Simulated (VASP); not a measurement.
These are PBEsol GGA, VASP's PBE PAW potentials (set 64) (plane waves; VASP) values and carry that method's errors.

Input for VASP

INCAR:
```
SYSTEM = HoRu3C
PREC = Accurate
ENCUT = 400
EDIFF = 1E-6
NELM = 100
ALGO = Normal
LREAL = .FALSE.
LASPH = .TRUE.
ISMEAR = 0
SIGMA = 0.1
GGA = PS
LMAXMIX = 6
LWAVE = .FALSE.
LCHARG = .FALSE.
ISIF = 2
ISPIN = 2
LORBIT = 11
```

POSCAR:
```
HoRu3C
1
    4.0323180000     0.0000000000     0.0000000000
    0.0000000000     4.0323180000     0.0000000000
    0.0000000000     0.0000000000     4.0323180000
Ho Ru C
1 3 1
Direct
  0.5000000000   0.5000000000   0.5000000000
  0.5000000000   0.0000000000   0.0000000000
  0.0000000000   0.5000000000   0.0000000000
  0.0000000000   0.0000000000   0.5000000000
  0.0000000000   0.0000000000   0.0000000000
```

**KPOINTS**
```
kpoints
0
gamma
7 7 7
0 0 0
```

POTCAR, in this order: Ho Ru_pv C (PBE.64 set). Program: vasp_std. The INCAR's line for the spin-polarised start is left out here.

At this cut-off the stress carries a Pulay error, which pulls relaxed volumes low. The run has a spin-polarised start.

### Question
What does the run give for the energy per atom (σ→0), cell moment, pressure, band gap (on the k-mesh)?

### Answer

```json
{
  "energy per atom (σ→0)": "-9.471 eV/atom",
  "cell_moment": "4.34 μB",
  "band gap (on the k-mesh)": "none (metal, semimetal or under 0.01 eV)",
  "pressure": "10.84 GPa"
}
```

File OSZICAR:
```
...
DAV:  38    -0.473894861523E+02    0.32367E-03   -0.40023E-04  4862   0.530E-01    0.239E+00
DAV:  39    -0.473893601142E+02    0.12604E-03   -0.19424E-04  5518   0.369E-01    0.151E+00
DAV:  40    -0.473893463722E+02    0.13742E-04   -0.47078E-05  5320   0.127E-01    0.670E-01
DAV:  41    -0.473893412010E+02    0.51712E-05   -0.22970E-05  3954   0.144E-01    0.209E-01
DAV:  42    -0.473893464091E+02   -0.52082E-05   -0.81084E-06  3340   0.467E-02    0.199E-01
DAV:  43    -0.473893426026E+02    0.38066E-05   -0.34973E-06  3582   0.220E-02    0.105E-01
DAV:  44    -0.473893422130E+02    0.38957E-06   -0.20690E-06  2424   0.184E-02
   1 F= -.47389342E+02 E0= -.47353378E+02  d E =-.719281E-01  mag=     4.3401
```

The structure comes from a computed database's HoRu3C entry, with its cell scaled; how it stands against other phases isn't given here. The cell was not relaxed at this level, so the pressure is that of the volume set here. The moment is the spin part only: the run has no spin–orbit coupling, so holmium's large orbital moment is missing. The 4f electrons are in the valence without a Hubbard U, which plain GGAs describe poorly.
